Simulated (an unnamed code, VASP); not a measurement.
**Two plane-wave programs on CeBS2**

File INCAR:

```
PREC     = Accurate       # precision mode
ENCUT    = 520            # plane-wave cutoff, eV
EDIFF    = 1E-6           # SCF threshold, eV
ISMEAR   = -1             # smearing method
SIGMA    = 0.1            # smearing width, eV
LREAL    = F              # projectors in reciprocal space
LASPH    = T              # aspherical terms in the spheres
NELM     = 100            # most SCF steps
ALGO     = Fast           # electronic algorithm
ISIF     = 2              # what is computed and relaxed
LWAVE    = F              # write WAVECAR
LCHARG   = T              # write CHGCAR
LELF     = T              # ELF
LVHAR    = T            
NBANDS   = 22             # bands
```

The input KPOINTS:

```
regular mesh
0
Gamma
  6 6 6
```

POSCAR

```
CeBS2
1.0
    3.8209214700      0.0000000000      0.0000000000
   -1.9104602300      3.3090167600      0.0000000000
    0.0000000000     -2.2060074500      6.4976678700
Ce B S
1 1 2
Direct
    0.5000000000      0.0000000000      0.5000000000
    0.0000000000      0.0000000000      0.0000000000
    0.2414600000      0.4829200000      0.7243800000
    0.7585400000      0.5170800000      0.2756200000
```

Input for the unnamed code:

```yaml
crystal:
  lattice:
    - [3.82092147, 0.0, 0.0]
    - [-1.91046023, 3.30901676, 0.0]
    - [0.0, -2.20600745, 6.49766787]
  atoms:
    - { symbol: Ce, position: [0.5, 0.0, 0.5] }
    - { symbol: B, position: [0.0, 0.0, 0.0] }
    - { symbol: S, position: [0.24146, 0.48292, 0.72438] }
    - { symbol: S, position: [0.75854, 0.51708, 0.27562] }
kpoints:
  mp_grid: { grid: [6, 6, 6], shift: [0, 0, 0] }
  band_path:
    path:
      - [0.0, 0.0, 0.0]
      - [0.0, 0.0, 0.5]
      - [0.62824476, -0.31412238, 0.5]
      - [0.68587762, -0.37175524, 0.18587762]
      - [0.5, 0.0, 0.0]
      - [0.0, 0.0, 0.0]
      - [0.68587762, -0.34293881, 0.0]
      - [0.65706119, -0.34293881, 0.34293881]
      - [0.5, -0.5, 0.5]
      - [0.0, 0.0, 0.0]
    npoints: 6
magnetization:
  spin_polarized: false
scf:
  occupations: { method: fermi_dirac }
  lower_state_search: "off"
  max_iter: 200
hamiltonian:
  pseudopotentials: { kind: paw }
  xc: lda
basis:
  ecutwfc: 420
  fft_grid_basis: typed
output:
  forces: true
  stress: true
  eigenvalues: true
  bader: true
  populations: true
  elf: true
  write_potential: true
  volumetric_format: npy
  dos:
    e_range: [-12, 8]
    de: 0.05
    projected: { site_lists: { B: [B], Ce: [Ce], S: [S] } }
checkpoint:
  read: saved_state
```

The cell was built by a generator and needn't be a form met in nature.

Alike in both runs: task single point; functional LDA; k mesh 6 × 6 × 6; no spin polarisation.

|  | VASP | unnamed code |
| --- | --- | --- |
| version | VASP 6.6.1 | unnamed code |
| potentials or method | VASP PAW LDA potentials, release 64 (Ce, B, S) | PAW plane waves |
| plane-wave cutoff (eV) | 520 | 420 |
| occupations | fermi-dirac, width 0.1 eV | fermi-dirac |
| valence electrons in the cell | 27 | 27 |

```csv
,VASP,unnamed code,unnamed code less VASP
pressure (GPa),5.2,5.2,-0.05
largest component of the traceless stress (GPa),4.37,4.30,-0.062
rms of the force components (eV/Å),0.665,0.657,-0.0082
```

Atom by atom the forces differ by 0.008 eV/Å (rms over components). The unnamed code warned: «structure_snapped_to_symmetry».

Caveats: the run has no spin polarisation; without U or exact exchange the f levels are misplaced, which can close gaps and shift moments and volumes; forces of over 1 eV/Å show positions far from the minimum, so gaps and moduli don't describe the material at rest. With open d or f shells a metallic result of LDA can be an artefact of self-interaction; +U or a hybrid may open a gap. Spin polarisation is off, so any magnetic state and its effect on volume and gap are missing.
